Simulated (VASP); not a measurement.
# SnO2 (Pmmm) in VASP: notebook, part 2 of 2

VASP 6.6.1.

**4. Relaxation of cell and atoms, PBE, target pressure 20 GPa, at which the enthalpy is minimised**

INCAR

```
PREC = Accurate
ENCUT = 600
EDIFF = 1E-6
ISMEAR = -1
SIGMA = 0.05
LREAL = False
LASPH = True
NELM = 80
ALGO = Normal
ISIF = 3
LWAVE = False
LCHARG = False
GGA = PE
IBRION = 2
NSW = 60
EDIFFG = -0.01
PSTRESS = 200
```

KPOINTS

```
regular mesh
0
Gamma
  9 6 5
```

POSCAR

```
SnO2
1.0
    3.0232700000      0.0000000000      0.0000000000
    0.0000000000      4.9646800000      0.0000000000
    0.0000000000      0.0000000000      5.9769600000
Sn O
1 2
Direct
    0.5000000000      0.5000000000      0.0000000000
    0.0000000000      0.5000000000      0.7757200000
    0.0000000000      0.5000000000      0.2242800000
```

Potentials or basis: VASP PAW PBE potentials, release 64 (Sn_d, O).

Launch:

```console
> cat potpaw_PBE.64/Sn_d/POTCAR potpaw_PBE.64/O/POTCAR > POTCAR
> mpirun -np 1 vasp_std > vasp.out
```

OUTCAR:

```text
PREC = Accurate
   ENCUT = 600
   EDIFF = 1E-6
   ISMEAR = -1
   LREAL = False
   LASPH = True
   NELM = 80
   ISIF = 3
   GGA = PE
   IBRION = 2
   NSW = 60
   EDIFFG = -0.01
   PSTRESS = 200

 ion  position               nearest neighbor table
   1  0.500  0.500  0.000-   2 2.02   3 2.02   2 2.02   3 2.02
   2  0.000  0.500  0.776-   1 2.02   1 2.02
   3  0.000  0.500  0.224-   1 2.02   1 2.02

  LATTYP: Found a simple orthorhombic cell.
 ALAT       =     3.0232700000
 B/A-ratio  =     1.6421556791
 C/A-ratio  =     1.9769851849

  Lattice vectors:

 A1 = (   3.0232700000,   0.0000000000,   0.0000000000)
 A2 = (   0.0000000000,   4.9646800000,   0.0000000000)
 A3 = (   0.0000000000,   0.0000000000,   5.9769600000)

Analysis of symmetry for initial positions (statically):
=====================================================================
 Subroutine PRICEL returns:
 Original cell was already a primitive cell.

 Routine SETGRP: Setting up the symmetry group for a
 simple orthorhombic supercell.

 Subroutine GETGRP returns: Found  8 space group operations
 (whereof  8 operations were pure point group operations)
 out of a pool of  8 trial point group operations.

The static configuration has the point symmetry D_2h.

Analysis of symmetry for dynamics (positions and initial velocities):
=====================================================================
[... 143 lines left out ...]
 conjugate gradient relaxation of ions
 non-spin polarized calculation
  energy-cutoff  :      600.00
  volume of cell :       89.71
 maximum number of plane-waves:      3022
   NGX = 13   NGY = 19   NGZ = 23

--------------------------------------- Ionic step        1  -------------------------------------------

 number of electron      25.9999999 magnetization

 Free energy of the ion-electron system (eV)
  ---------------------------------------------------
  ext. energy  EPLUGINS =         0.00000000
  ---------------------------------------------------
  free energy    TOTEN  =       -16.14897547 eV

  energy without entropy =      -16.14897536  energy(sigma->0) =      -16.14897542

 E-fermi :  -0.6358     XC(G=0):  -6.3531

 val. band max:       -1.3412065902   @ k =   0.4444   0.5000   0.0000
 cond. band min:      -0.0546655836   @ k =   0.0000   0.0000   0.0000
 fundamental gap:      1.2865410066
 Fermi energy:        -0.6358108085
[... 1559 lines left out ...]
      6     -13.9789      2.00000
[... 9 lines left out ...]
     16      11.7378      0.00000
     17      13.8565      0.00000

 [... further k-points ...]

[... ionic steps 4 to 18 ...]

--------------------------------------- Ionic step       19  -------------------------------------------

 number of electron      25.9999995 magnetization

------------------------ aborting loop because EDIFF is reached ----------------------------------------
[... 73 lines left out ...]
--------------------------------------- Ionic step       21  -------------------------------------------

 number of electron      25.9999996 magnetization

 Free energy of the ion-electron system (eV)
  ---------------------------------------------------
  ext. energy  EPLUGINS =         0.00000000
  ---------------------------------------------------
  free energy    TOTEN  =       -14.92331217 eV

  energy without entropy =      -14.91475036  energy(sigma->0) =      -14.91903127

 E-fermi :   4.9620     XC(G=0): -10.2136

 val. band max:        4.9409580257   @ k =   0.2222   0.5000   0.0000
 cond. band min:       4.9875594467   @ k =   0.3333   0.5000   0.4000
 fundamental gap:      0.0466014210
 Fermi energy:         4.9620060543
[... 514 lines left out ...]
  energy  without entropy=      -14.9147503615  energy(sigma->0) =      -14.91903127

  enthalpy is  TOTEN    =        -9.5992686482 eV   P V=        5.3240435250

 reached required accuracy - stopping structural energy minimisation
```

OSZICAR:

```text
N       E                     dE             d eps       ncg     rms          rms(c)
DAV:   1     0.263369476004E+03    0.26337E+03   -0.14349E+04  2049   0.186E+03
DAV:   2     0.115221323288E+02   -0.25185E+03   -0.24534E+03  2624   0.437E+02
DAV:   3    -0.194356477586E+02   -0.30958E+02   -0.30370E+02  2197   0.158E+02
[... 201 lines left out ...]
DAV:   1    -0.149234248741E+02   -0.13464E-02   -0.38081E-03  2207   0.640E-01    0.738E-02
DAV:   2    -0.149233416739E+02    0.83200E-04   -0.44232E-04  2718   0.232E-01    0.366E-02
DAV:   3    -0.149233202407E+02    0.21433E-04   -0.73884E-05  2957   0.147E-01    0.200E-02
DAV:   4    -0.149233123266E+02    0.79141E-05   -0.17334E-05  2673   0.688E-02    0.412E-03
DAV:   5    -0.149233121732E+02    0.15339E-06   -0.20689E-06  1592   0.201E-02
  21 F= -.95992686E+01 E0= -.95949877E+01  d E =-.108815E-04
```

CONTCAR:

```text
SnO2
   1.00000000000000
     2.9795890893195391    0.0000000000000000    0.0000000000000000
     0.0000000000000000    2.9612648369034980    0.0000000000000000
     0.0000000000000000    0.0000000000000000    4.8337986823322732
  Sn              O
     1     2
Direct
     0.5000000000000000    0.5000000000000000    0.0000000000000000
     0.0000000000000000    0.5000000000000000    0.7267103535071637
     0.0000000000000000    0.5000000000000000    0.2732896464928362

  0.00000000E+00  0.00000000E+00  0.00000000E+00
  0.00000000E+00  0.00000000E+00  0.00000000E+00
  0.00000000E+00  0.00000000E+00  0.00000000E+00
```

It took 5.9 min on 1 thread of Intel Xeon 6975P-C (Granite Rapids), shared host; peak memory 0.29 GiB.

What came out:

- Free energy: -14.9233 eV
- Relaxed volume: 14.22 Å³/atom
- Relaxed cell: a = 2.980 Å, b = 2.961 Å, c = 4.834 Å, α = 90.00°, β = 90.00°, γ = 90.00°
- Space group after relaxing (to 0.05 Å): Pmmm (No. 47)
- Energy change on relaxing (the enthalpy is what falls): +408.6 meV/atom
- Ionic steps: 21
- Pressure after relaxing: 20.0 GPa
- Band gap on the k mesh: none (metal or under the smearing width)

Forces on the atoms (eV/Å):
```
Sn   0.000  0.000  0.000
O    0.000  0.000  0.002
O    0.000  0.000 -0.002
```

Step by step:
| step | energy change (eV) | largest force (eV/Å) | pressure (GPa) | volume (Å³) |
| --- | --- | --- | --- | --- |
| 1 | 0.0000 | 0.0912 | 0.70 | 89.71 |
| 2 | 8.5585 | 18.1946 | 115.27 | 50.60 |
| 3 | 0.7136 | 3.5053 | 17.14 | 74.53 |
| 4 | 0.8563 | 3.9197 | 19.37 | 73.26 |
| 5 | 0.6660 | 1.4040 | 18.17 | 54.02 |
| 6 | 1.1006 | 0.1000 | 21.93 | 44.57 |
| 7 | 1.5059 | 0.3287 | 26.50 | 41.10 |
| 8 | 1.3266 | 0.1867 | 24.50 | 42.42 |
| 9 | 0.9720 | 0.6249 | 10.12 | 45.36 |
| 10 | 1.1068 | 0.4423 | 17.10 | 43.78 |
| 11 | 1.1814 | 0.4777 | 20.90 | 43.09 |
| 12 | 1.1422 | 0.1203 | 19.40 | 43.36 |
| 13 | 1.1779 | 0.0719 | 19.53 | 43.04 |
| 14 | 1.2204 | 0.0190 | 19.76 | 42.70 |
| 15 | 1.2127 | 0.0279 | 19.73 | 42.76 |
| 16 | 1.2368 | 0.0666 | 20.61 | 42.56 |
| 17 | 1.2263 | 0.0499 | 20.23 | 42.65 |
| 18 | 1.2268 | 0.0043 | 20.07 | 42.64 |
| 19 | 1.2269 | 0.0099 | 20.01 | 42.64 |
| 20 | 1.2269 | 0.0117 | 20.02 | 42.64 |
| 21 | 1.2257 | 0.0022 | 20.01 | 42.65 |

Final structure:
```cif
data_structure
_symmetry_space_group_name_H-M 'P 1'
_symmetry_Int_Tables_number 1
_cell_length_a 2.9796
_cell_length_b 2.9613
_cell_length_c 4.8338
_cell_angle_alpha 90.000
_cell_angle_beta 90.000
_cell_angle_gamma 90.000
_cell_volume 42.65
loop_
_atom_site_label
_atom_site_type_symbol
_atom_site_fract_x
_atom_site_fract_y
_atom_site_fract_z
_atom_site_occupancy
Sn1 Sn 0.50000 0.50000 0.00000 1
O1 O 0.00000 0.50000 0.72671 1
O2 O 0.00000 0.50000 0.27329 1
```

Caveat: the cell is relaxed towards a set pressure, so the enthalpy falls and the energy may rise; the volume moved by over 15 % at a fixed basis, so the end points are rough.

**5. Relaxation of cell and atoms, PBE, target pressure 30 GPa, at which the enthalpy is minimised**

INCAR: that of step 4 with these lines changed.

```diff
@@ -16,2 +16,2 @@
 EDIFFG = -0.01
-PSTRESS = 200
+PSTRESS = 300
```

KPOINTS is that of step 4.

POSCAR is that of step 4.

Launch:

```console
> cat potpaw_PBE.64/Sn_d/POTCAR potpaw_PBE.64/O/POTCAR > POTCAR
> mpirun -np 1 vasp_std > vasp.out
```

Wall time 5.9 min (1 thread of Intel Xeon 6975P-C (Granite Rapids), shared host); peak memory 0.29 GiB.

The run converged. Its results:

```
Free energy                                            : -14.4177 eV
Relaxed volume                                         : 13.11 Å³/atom
Relaxed cell                                           : a = 2.975 Å, b = 2.832 Å, c = 4.670 Å, α = 90.00°, β = 90.00°, γ = 90.00°
Space group after relaxing (to 0.05 Å)                 : Pmmm (No. 47)
Energy change on relaxing (the enthalpy is what falls) : +577.1 meV/atom
Ionic steps                                            : 19
Pressure after relaxing                                : 30.0 GPa
Band gap on the k mesh                                 : none (metal or under the smearing width)
```

Forces in eV/Å, atoms in the order of the input:
```
Sn   0.000  0.000  0.000
O    0.000  0.000  0.002
O    0.000  0.000 -0.002
```

Step by step:
```tsv
step	energy change (eV)	largest force (eV/Å)	pressure (GPa)	volume (Å³)
1	0.0000	0.0912	0.70	89.71
2	27.6360	42.1930	341.79	35.79
3	0.8501	3.9118	19.24	73.43
4	1.2841	5.0573	25.59	70.27
5	1.6420	5.9149	30.51	68.20
6	1.5615	1.3526	35.84	42.49
7	2.1964	0.5201	44.74	37.86
8	1.2409	1.5905	4.24	44.98
9	1.6316	0.4702	27.13	40.14
10	1.6531	0.4296	27.98	40.03
11	1.6477	0.1890	29.48	39.83
12	1.6514	0.2518	29.63	39.80
13	1.6765	0.0739	28.91	39.65
14	1.6855	0.0200	28.74	39.60
15	1.7798	0.0566	31.23	39.09
16	1.7408	0.0420	30.22	39.29
17	1.7396	0.0398	30.20	39.30
18	1.7339	0.0115	30.06	39.33
19	1.7312	0.0022	29.98	39.34
```

Final structure:
```
Sn O
1.0
     2.97473    0.00000    0.00000
     0.00000    2.83204    0.00000
     0.00000    0.00000    4.67014
Sn O
1 2
Direct
  0.50000 0.50000 0.00000
  0.00000 0.50000 0.71956
  0.00000 0.50000 0.28044
```

Levels at points of the mesh, in eV from the Fermi level:
```tsv
k point	band 10	band 11	band 12	band 13	band 14	band 15	band 16	band 17
(0.00, 0.00, 0.00)	-2.23	-1.54	-0.86	-0.74	-0.30	5.13	9.61	11.35
(0.00, 0.50, 0.00)	-3.72	-2.78	-1.34	-0.11	0.66	3.62	9.54	10.21
```

Caveat: the cell is relaxed towards a set pressure, so the enthalpy falls and the energy may rise; the volume moved by over 15 % at a fixed basis, so the end points are rough.

**6. The reference run**

An earlier run on the cell as given: functional PBE; potentials or basis VASP PAW PBE potentials, release 64 (Sn_d, O); cutoff 520 eV; k mesh 9 × 6 × 5; occupations fermi-dirac, width 0.05 eV; no spin polarisation.

* Pressure: 0.8 GPa
* Largest force: 0.095 eV/Å
* Band gap on the k mesh: 1.29 eV, indirect (least direct gap 1.85 eV)

**7. Summary**

```tsv
task	cell	cutoff (eV)	target pressure	gap on the mesh (eV)	pressure (GPa)
relaxation of cell and atoms	relaxed to 5 GPa	600	5 GPa	none	5.0
relaxation of cell and atoms	relaxed to 10 GPa	600	10 GPa	none	10.0
relaxation of cell and atoms	relaxed to 20 GPa	600	20 GPa	none	20.0
relaxation of cell and atoms	relaxed to 30 GPa	600	30 GPa	none	30.0
single point	as given	520	-	1.29	0.8
```

Alike in all rows: level PBE; potentials or basis VASP PAW PBE potentials, release 64 (Sn_d, O); no spin polarisation; k mesh 9 × 6 × 5; smearing fermi-dirac 0.05 eV.

Caveats: the cell is relaxed towards a set pressure, so the enthalpy falls and the energy may rise (some runs); the volume moved by over 15 % at a fixed basis, so the end points are rough (some runs); spin-orbit coupling is left out, which moves the levels of the heavy elements (some runs); an odd mesh through Γ misses points on the zone boundary, where band edges often lie (some runs).

Total energies depend on the potentials used, so only differences within one code and one set of settings carry meaning.
